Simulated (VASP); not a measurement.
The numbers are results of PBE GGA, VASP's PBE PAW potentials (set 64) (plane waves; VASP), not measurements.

The input files of a VASP run:

**POSCAR**
```
Tl
1
    1.7165060000    -2.9730760000     0.0000000000
    1.7165060000     2.9730760000     0.0000000000
    0.0000000000     0.0000000000     5.4769440000
Tl
2
Direct
  0.3285040000   0.6646930000   0.2513440000
  0.6714960000   0.3353070000   0.7486560000
```

**KPOINTS**
```
kpoints
0
gamma
 8 8 4
0 0 0
```

### INCAR
```
SYSTEM = Tl
LMAXMIX = 4   ! l cut-off of mixed one-centre charges
PREC = Accurate
SIGMA = 0.05   ! width (eV)
LREAL = .FALSE.   ! projection in real space or not
LWAVE = .FALSE.
ENCUT = 300   ! plane-wave cut-off (eV)
ISMEAR = 0   ! Gaussian
EDIFF = 1E-6
LCHARG = .FALSE.
ALGO = Normal   ! blocked Davidson
GGA = PE
ISIF = 2
NELM = 100   ! most electronic steps
LASPH = .TRUE.   ! aspherical one-centre terms
```

POTCAR, in this order: Tl_d (PBE.64 set). Program: vasp_std.

What VASP printed:

**OSZICAR**
```
       N       E                     dE             d eps       ncg     rms          rms(c)
DAV:   1     0.868415312979E+02    0.86842E+02   -0.10994E+04  4816   0.945E+02
DAV:   2    -0.302671125785E+01   -0.89868E+02   -0.88920E+02  4859   0.222E+02
DAV:   3    -0.431712622254E+01   -0.12904E+01   -0.12805E+01  5188   0.242E+01
DAV:   4    -0.432409197999E+01   -0.69658E-02   -0.69464E-02  5017   0.186E+00
DAV:   5    -0.432416015018E+01   -0.68170E-04   -0.68170E-04  4988   0.182E-01    0.343E+00
DAV:   6    -0.428116595704E+01    0.42994E-01   -0.79767E-02  4631   0.241E+00    0.236E+00
DAV:   7    -0.427269279188E+01    0.84732E-02   -0.41922E-02  4675   0.174E+00    0.634E-01
DAV:   8    -0.427181476352E+01    0.87803E-03   -0.42257E-03  4627   0.529E-01    0.341E-02
DAV:   9    -0.427182103161E+01   -0.62681E-05   -0.22605E-05  5202   0.418E-02    0.101E-02
DAV:  10    -0.427182557819E+01   -0.45466E-05   -0.50222E-06  4662   0.202E-02    0.247E-03
DAV:  11    -0.427182585853E+01   -0.28033E-06   -0.56338E-07  2511   0.628E-03
   1 F= -.42718259E+01 E0= -.42699700E+01  d E =-.371171E-02
```

File OUTCAR:
```
------------------------ aborting loop because EDIFF is reached ----------------------------------------
  FORCE on cell =-STRESS in cart. coord.  units (eV):
  Direction    XX          YY          ZZ          XY          YZ          ZX
  --------------------------------------------------------------------------------------
  Total        1.5491280      1.4663555      1.4431198     -0.0585805     -0.0000819     -0.0003074
  in kB       44.3995180     42.0271768     41.3612184     -1.6789754     -0.0023471     -0.0088114
  external PRESSURE =      42.5959711 kB  Pullay stress =       0.0000000 kB
  volume of cell :       55.90
      direct lattice vectors                 reciprocal lattice vectors
     1.716506000 -2.973076000  0.000000000     0.291289398 -0.168175990  0.000000000
     1.716506000  2.973076000  0.000000000     0.291289398  0.168175990  0.000000000
     0.000000000  0.000000000  5.476944000     0.000000000  0.000000000  0.182583572
 POSITION                                       TOTAL-FORCE (eV/Angst)
 -----------------------------------------------------------------------------------
      1.70483      0.99952      1.37660        -0.020782      0.014547     -0.055693
      1.72818     -0.99952      4.10035         0.020782     -0.014547      0.055693
 -----------------------------------------------------------------------------------
    total drift:                               -0.000000     -0.000000     -0.000000
  FREE ENERGIE OF THE ION-ELECTRON SYSTEM (eV)
  ---------------------------------------------------
  free  energy   TOTEN  =        -4.2718258585 eV

  energy  without entropy=       -4.2681141460  energy(sigma->0) =       -4.26997000
```
(Selected blocks of OUTCAR.)

OUTCAR:
```
 val. band max:        6.8601481621   @ k =  -0.3750  -0.1250   0.2500

 cond. band min:       6.8824740543   @ k =   0.1250   0.5000   0.2500


 Fermi energy:         6.8712622472

 k-point     1 :       0.0000    0.0000    0.0000
  band No.  band energies     occupation
      1      -5.0197      2.00000
      2      -4.7653      2.00000
      3      -4.7492      2.00000
      4      -4.7456      2.00000
      5      -4.6919      2.00000
      6      -4.6873      2.00000
      7      -4.6334      2.00000
      8      -4.6152      2.00000
      9      -4.2779      2.00000
     10      -4.2539      2.00000
     11      -3.3854      2.00000
     12       1.7405      2.00000
     13       3.8965      2.00000
     14      14.8804      0.00000
     15      14.9712      0.00000
     16      16.9907      0.00000
     17      17.1400      0.00000

 k-point     2 :       0.1250   -0.0000    0.0000
  band No.  band energies     occupation
      1      -4.9724      2.00000
      2      -4.8154      2.00000
      3      -4.7091      2.00000
      4      -4.6773      2.00000
      5      -4.6732      2.00000
      6      -4.6620      2.00000
      7      -4.6498      2.00000
      8      -4.6256      2.00000
      9      -4.3209      2.00000
     10      -4.2632      2.00000
     11      -3.0797      2.00000
     12       1.9282      2.00000
     13       4.2901      2.00000
     14      12.2103      0.00000
     15      13.7875      0.00000
     16      15.2790      0.00000
     17      17.3910      0.00000

 k-point     3 :      -0.0000    0.1250    0.0000
  band No.  band energies     occupation
      1      -4.9737      2.00000
      2      -4.8126      2.00000
      3      -4.7031      2.00000
      4      -4.6794      2.00000
      5      -4.6718      2.00000
      6      -4.6683      2.00000
      7      -4.6532      2.00000
      8      -4.6232      2.00000
      9      -4.3360      2.00000
     10      -4.2476      2.00000
     11      -3.0795      2.00000
...
```

At this cut-off the stress carries a Pulay error, which pulls relaxed volumes low. Unless said otherwise, spin-orbit coupling is left out, though it shifts the bands of the heavy elements here.

The structure is a typed Tl crystal (P6_3/mmc). The cell was not relaxed at this level, atoms are displaced from their ideal sites.
